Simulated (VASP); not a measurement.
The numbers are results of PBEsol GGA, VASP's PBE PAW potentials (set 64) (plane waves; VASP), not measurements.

The input files of a VASP run:

### KPOINTS
```
Automatic mesh
0
Gamma
8 8 8
0 0 0
```

INCAR:
```
! general
SYSTEM  = PbS
PREC    = Accurate
ENCUT   = 480   ! plane-wave cut-off (eV)
LREAL   = .False.
LASPH   = .True.   ! aspherical one-centre terms

! electronic loop
EDIFF   = 1E-7
NELM    = 100   ! most electronic steps
ALGO    = Normal
LMAXMIX = 4   ! l cut-off of mixed one-centre charges

! smearing
ISMEAR  = 0   ! Gaussian
SIGMA   = 0.05

! functional
GGA     = PS   ! PBEsol

! ions
IBRION  = 2   ! conjugate gradients
NSW     = 40   ! most ionic steps
ISIF    = 3   ! ions, shape and volume
EDIFFG  = -0.01
PSTRESS = 100   ! kbar

! output
LWAVE   = .False.
LCHARG  = .False.
```

File POSCAR:
```
PbS
1
   -0.0000000000     2.8257705892     2.8257705892
    2.8257705892     0.0000000000     2.8257705892
    2.8257705892     2.8257705892     0.0000000000
Pb S
1 1
Direct
  0.0000000000   1.0000000000   1.0000000000
  0.5000000000   0.5000000000   0.5000000000
```

POTCAR, in this order: Pb_d S (PBE.64 set). Program: vasp_std.

What VASP printed:

### OSZICAR
```
       N       E                     dE             d eps       ncg     rms          rms(c)
DAV:   1     0.154153081538E+03    0.15415E+03   -0.96749E+03   818   0.147E+03
DAV:   2     0.167432231046E+01   -0.15248E+03   -0.14931E+03   854   0.362E+02
DAV:   3    -0.933939869696E+01   -0.11014E+02   -0.10942E+02  1076   0.101E+02
DAV:   4    -0.958765901619E+01   -0.24826E+00   -0.24810E+00   914   0.171E+01
DAV:   5    -0.959761950363E+01   -0.99605E-02   -0.99601E-02  1204   0.335E+00    0.621E+00
DAV:   6    -0.928738186438E+01    0.31024E+00   -0.85688E-01  1268   0.917E+00    0.414E+00
DAV:   7    -0.928093737813E+01    0.64445E-02   -0.11802E-01   948   0.224E+00    0.185E+00
DAV:   8    -0.928040221183E+01    0.53517E-03   -0.10427E-02  1014   0.137E+00    0.175E-01
DAV:   9    -0.928031631201E+01    0.85900E-04   -0.10972E-03  1196   0.375E-01    0.986E-02
DAV:  10    -0.928035023974E+01   -0.33928E-04   -0.14619E-04   926   0.120E-01    0.255E-02
DAV:  11    -0.928034983600E+01    0.40375E-06   -0.40009E-05  1238   0.852E-02    0.184E-02
DAV:  12    -0.928035005403E+01   -0.21803E-06   -0.25040E-06   974   0.154E-02    0.354E-03
DAV:  13    -0.928035011209E+01   -0.58064E-07   -0.10821E-07   600   0.432E-03
   1 F= -.64637181E+01 E0= -.64637181E+01  d E =-.646372E+01
```

**OUTCAR**
```
------------------------ aborting loop because EDIFF is reached ----------------------------------------
  FORCE on cell =-STRESS in cart. coord.  units (eV):
  Direction    XX          YY          ZZ          XY          YZ          ZX
  --------------------------------------------------------------------------------------
  Total        2.8304861      2.8304861      2.8304861      0.0000000     -0.0000000     -0.0000000
  in kB      100.4918647    100.4918647    100.4918647      0.0000000     -0.0000000     -0.0000000
  external PRESSURE =       0.4918647 kB  Pullay stress =     100.0000000 kB
  volume of cell :       45.13
      direct lattice vectors                 reciprocal lattice vectors
     0.000000000  2.825770589  2.825770589    -0.176942885  0.176942885  0.176942885
     2.825770589  0.000000000  2.825770589     0.176942885 -0.176942885  0.176942885
     2.825770589  2.825770589  0.000000000     0.176942885  0.176942885 -0.176942885
  FREE ENERGIE OF THE ION-ELECTRON SYSTEM (eV)
  ---------------------------------------------------
  free  energy   TOTEN  =        -9.2803501121 eV

  energy  without entropy=       -9.2803501120  energy(sigma->0) =       -9.28035011
  enthalpy is  TOTEN    =        -6.4637180720 eV   P V=        2.8166320401

 reached required accuracy - stopping structural energy minimisation
```
(Selected blocks of OUTCAR.)

The compound is PbS in the rock salt structure, which symmetry holds here: real PbS turns orthorhombic well below this pressure. It was relaxed first under an external pressure of 10 GPa.
